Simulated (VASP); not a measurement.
VASP runs on TiCo (CsCl type) share one base input (PBE GGA, plane waves, VASP's PBE PAW potentials (set 64)) and change the settings named in each case.

### INCAR
```
PREC=Accurate
ISIF=2   ! forces and stress, cell fixed
EDIFF=1E-6
LWAVE=.FALSE.
LCHARG=.FALSE.
SYSTEM=TiCo
ENCUT=400
ALGO=Normal   ! blocked Davidson
NELM=100   ! most electronic steps
LASPH=.TRUE.
LREAL=.FALSE.
GGA=PE
SIGMA=0.1   ! width (eV)
ISMEAR=1   ! Methfessel-Paxton
LMAXMIX=4
```

File POSCAR:
```
TiCo
1
    3.0498000000     0.0000000000     0.0000000000
    0.0000000000     3.0498000000     0.0000000000
    0.0000000000     0.0000000000     3.0498000000
Ti Co
1 1
Direct
  0.0000000000   0.0000000000   0.0000000000
  0.5000000000   0.5000000000   0.5000000000
```

### KPOINTS
```
Automatic mesh
0
Gamma
11 11 11
0 0 0
```

POTCAR, in this order: Ti_sv Co (PBE.64 set). Program: vasp_std.

```csv
change,E(σ→0) (eV/atom),pressure (GPa),−TS (eV)
base run,-7.7721,-12.63,0.0000
"LDAU = .TRUE., LDAUJ = 0 0, LDAUL = 2 2, LDAUTYPE = 2, LDAUU = 1.0 1.0",-6.9277,___,-0.0001
"LDAU = .TRUE., LDAUJ = 0 0, LDAUL = 2 2, LDAUTYPE = 2, LDAUU = 2.0 2.0",-6.0978,-11.36,-0.0002
"LDAU = .TRUE., LDAUJ = 0 0, LDAUL = 2 2, LDAUTYPE = 2, LDAUU = 3.0 3.0",-5.2834,-10.79,-0.0001
"LDAU = .TRUE., LDAUJ = 0 0, LDAUL = 2 2, LDAUTYPE = 2, LDAUU = 4.0 4.0",-4.4852,-10.33,0.0000
"LDAU = .TRUE., LDAUJ = 0 0, LDAUL = 2 2, LDAUTYPE = 2, LDAUU = 5.0 5.0",-3.7042,-9.74,0.0000
"LDAU = .TRUE., LDAUJ = 0 0, LDAUL = 2 2, LDAUTYPE = 2, LDAUU = 6.0 6.0",-2.9412,-9.23,-0.0006
"LDAU = .TRUE., LDAUJ = 0 0, LDAUL = 2 2, LDAUTYPE = 2, LDAUU = 8.0 8.0",-1.4744,-7.18,-0.0029
"LDAU = .TRUE., LDAUJ = 0 0, LDAUL = 2 2, LDAUTYPE = 2, LDAUU = 5.0 5.0, LMAXMIX = 2",-3.7042,-9.49,0.0000
```

What belongs in the gaps?

- LDAU = .TRUE., LDAUJ = 0 0, LDAUL = 2 2, LDAUTYPE = 2, LDAUU = 1.0 1.0, pressure (GPa): -12.02

Energies of different potentials or functionals have different zeros. LMAXMIX only sets which PAW occupancies are mixed and should not change a converged result. The two pressures at U = 5 eV (-9.74 and -9.49 GPa, at equal energy) thus differ through incomplete self-consistency, not physics.

Left out are runs that ran out of time, are held back, or changed the cell or the kind of run, fixed moments of cells without a moment, rows past the twelfth, gaps on odd meshes, pressures of charged cells and columns that move by less than the noise.

The compound is TiCo in the CsCl type structure. The cell was not relaxed at this level. The run is not spin-polarised, so no magnetic state was tried. The electron count is odd and the run is not spin-polarised, which forces a metal.
